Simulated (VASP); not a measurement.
Output of a VASP run:

File OUTCAR:
```
 ion  position               nearest neighbor table
   1  0.000  0.000  0.000-   2 3.26   2 3.26   2 3.26   2 3.26   2 3.26   2 3.26   2 3.26   2 3.26
  LATTYP: Found a simple cubic cell.
 ALAT       =     3.7666397901
 Subroutine PRICEL returns:
 Original cell was already a primitive cell.
 Subroutine GETGRP returns: Found 48 space group operations
The static configuration has the point symmetry O_h .
The dynamic configuration has the point symmetry O_h .
 Subroutine INISYM returns: Found 48 space group operations
 Subroutine IBZKPT returns following result:
 Found     20 irreducible k-points:

 Following reciprocal coordinates:
            Coordinates               Weight
  0.000000  0.000000  0.000000      1.000000
  0.166667  0.000000  0.000000      6.000000
  0.333333  0.000000  0.000000      6.000000
  0.500000  0.000000  0.000000      3.000000
  0.166667  0.166667  0.000000     12.000000
  0.333333  0.166667  0.000000     24.000000
  0.500000  0.166667  0.000000     12.000000
  0.333333  0.333333  0.000000     12.000000
  0.500000  0.333333  0.000000     12.000000
  0.500000  0.500000  0.000000      3.000000
  0.166667  0.166667  0.166667      8.000000
  0.333333  0.166667  0.166667     24.000000
  0.500000  0.166667  0.166667     12.000000
  0.333333  0.333333  0.166667     24.000000
  0.500000  0.333333  0.166667     24.000000
  0.500000  0.500000  0.166667      6.000000
  0.333333  0.333333  0.333333      8.000000
  0.500000  0.333333  0.333333     12.000000
  0.500000  0.500000  0.333333      6.000000
  0.500000  0.500000  0.500000      1.000000
   k-points           NKPTS =     20   k-points in BZ     NKDIM =     20   number of bands    NBANDS=     14
   number of dos      NEDOS =    301   number of ions     NIONS =      2
   total plane-waves  NPLWV =  21952
   dimension x,y,z NGX =    28 NGY =   28 NGZ =   28
   dimension x,y,z NGXF=    56 NGYF=   56 NGZF=   56
   ions per type =               1   1
   PREC   = accura    normal or accurate (medium, high low for compatibility)
   ISTART =      0    job   : 0-new  1-cont  2-samecut
   ICHARG =      2    charge: 1-file 2-atom 10-const
   ISPIN  =      1    spin polarized calculation?
   LNONCOLLINEAR =      F non collinear calculations
   LSORBIT =      F    spin-orbit coupling
   INIWAV =      1    electr: 0-lowe 1-rand  2-diag
   ENCUT  =  480.0 eV  35.28 Ry    5.94 a.u.   6.73  6.73  6.73*2*pi/ulx,y,z
   NELM   =    100;   NELMIN=  2; NELMDL= -5     # of ELM steps
   EDIFF  = 0.1E-05   stopping-criterion for ELM
   LREAL  =      F    real-space projection
   NLSPLINE    = F    spline interpolate recip. space projectors
   LMAXMIX     =    4 max onsite mixed and CHGCAR
   VOSKOWN=      0    Vosko Wilk Nusair interpolation
   EDIFFG = -.1E-01   stopping-criterion for IOM
   NSW    =     60    number of steps for IOM
   NBLOCK =      1;   KBLOCK =     60    inner block; outer block
   IBRION =      2    ionic relax: 0-MD 1-quasi-New 2-CG
   NFREE  =      1    steps in history (QN), initial steepest desc. (CG)
   ISIF   =      3    stress and relaxation
   ISYM   =      2    0-nonsym 1-usesym 2-fastsym
   TEIN   =    0.0    initial temperature
   TEBEG  =    0.0;   TEEND  =   0.0 temperature during run
   SMASS  =  -3.00    Nose mass-parameter (am)
   PSTRESS=    0.0 pullay stress
   NELECT =      20.0000    total number of electrons
   EFERMI =   0.00;   METHOD = LEGACY
   ISMEAR =     0;   SIGMA  =   0.05  broadening in eV -4-tet -1-fermi 0-gaus
   IALGO  =     38    algorithm
   LDIAG  =      T    sub-space diagonalisation (order eigenvalues)
   IMIX   =      4    mixing-type and parameters
     AMIX     =   0.40;   BMIX     =  1.00
     AMIX_MAG =   1.60;   BMIX_MAG =  1.00
     AMIN     =   0.10
   GGA     = PS    functional components
   VOSKOWN =     0    Vosko Wilk Nusair interpolation
   LHFCALC =     F    Hartree Fock is set to
   LHFONE  =     F    Hartree Fock one center treatment
   AEXX    =    0.0000 exact exchange contribution
...
```

OSZICAR:
```
       N       E                     dE             d eps       ncg     rms          rms(c)
DAV:   1     0.960311716517E+02    0.96031E+02   -0.98935E+03   576   0.120E+03
DAV:   2    -0.302493605951E+01   -0.99056E+02   -0.96134E+02   692   0.251E+02
DAV:   3    -0.674377892153E+01   -0.37188E+01   -0.37138E+01   602   0.449E+01
DAV:   4    -0.677073213263E+01   -0.26953E-01   -0.26952E-01   686   0.458E+00
DAV:   5    -0.677109505181E+01   -0.36292E-03   -0.36292E-03   644   0.507E-01    0.357E+00
DAV:   6    -0.649115292736E+01    0.27994E+00   -0.57728E-01   638   0.480E+00    0.220E+00
DAV:   7    -0.647108172910E+01    0.20071E-01   -0.10122E-01   584   0.182E+00    0.124E+00
DAV:   8    -0.646899893259E+01    0.20828E-02   -0.14498E-02   614   0.987E-01    0.190E-01
DAV:   9    -0.646879442646E+01    0.20451E-03   -0.11894E-03   640   0.222E-01    0.771E-02
DAV:  10    -0.646887877519E+01   -0.84349E-04   -0.19634E-04   584   0.909E-02    0.226E-02
DAV:  11    -0.646887591547E+01    0.28597E-05   -0.91682E-06   662   0.240E-02    0.110E-02
DAV:  12    -0.646887585074E+01    0.64738E-07   -0.19765E-06   506   0.112E-02
   1 F= -.64688759E+01 E0= -.64688759E+01  d E =-.646888E+01
```

### OUTCAR
```
------------------------ aborting loop because EDIFF is reached ----------------------------------------
  FORCE on cell =-STRESS in cart. coord.  units (eV):
  Direction    XX          YY          ZZ          XY          YZ          ZX
  --------------------------------------------------------------------------------------
  Total        0.0047185      0.0047185      0.0047185      0.0000000      0.0000000      0.0000000
  in kB        0.1414646      0.1414646      0.1414646      0.0000000      0.0000000      0.0000000
  external PRESSURE =       0.1414646 kB  Pullay stress =       0.0000000 kB
  volume of cell :       53.44
      direct lattice vectors                 reciprocal lattice vectors
     3.766639790  0.000000000  0.000000000     0.265488620  0.000000000  0.000000000
     0.000000000  3.766639790  0.000000000     0.000000000  0.265488620  0.000000000
     0.000000000  0.000000000  3.766639790     0.000000000  0.000000000  0.265488620
  FREE ENERGIE OF THE ION-ELECTRON SYSTEM (eV)
  ---------------------------------------------------
  free  energy   TOTEN  =        -6.4688758507 eV

  energy  without entropy=       -6.4688758507  energy(sigma->0) =       -6.46887585

 reached required accuracy - stopping structural energy minimisation
```
(Selected blocks of OUTCAR.)

**POSCAR**
```
TlCl
1
    3.7666397901     0.0000000000     0.0000000000
    0.0000000000     3.7666397901     0.0000000000
    0.0000000000     0.0000000000     3.7666397901
Tl Cl
1 1
Direct
  0.0000000000   0.0000000000   0.0000000000
  0.5000000000   0.5000000000   0.5000000000
```

Reconstruct the remaining input files.

This is not unique; one that fits is the input of the run itself, PBEsol GGA, plane waves, VASP's PBE PAW potentials (set 64).

**INCAR**
```
! general
SYSTEM   =  TlCl
PREC     =  Accurate
ENCUT    =  480   ! plane-wave cut-off (eV)
LREAL    =  .FALSE.   ! projection in real space or not
LASPH    =  .TRUE.

! electronic loop
EDIFF    =  1E-6
NELM     =  100   ! most electronic steps
ALGO     =  Normal   ! blocked Davidson
LMAXMIX  =  4   ! l cut-off of mixed one-centre charges

! smearing
ISMEAR   =  0   ! Gaussian
SIGMA    =  0.05   ! width (eV)

! functional
GGA      =  PS

! ions
IBRION   =  2   ! conjugate gradients
NSW      =  60
ISIF     =  3
EDIFFG   =  -0.01   ! ionic stop

! output
LWAVE    =  .FALSE.
LCHARG   =  .FALSE.
```

KPOINTS:
```
Automatic mesh
0
Gamma
6 6 6
0 0 0
```

POTCAR, in this order: Tl_d Cl (PBE.64 set). Program: vasp_std.

The compound is TlCl in the CsCl type structure. It was relaxed first, which changed the volume by -6 %. The start is the result of an earlier pass.
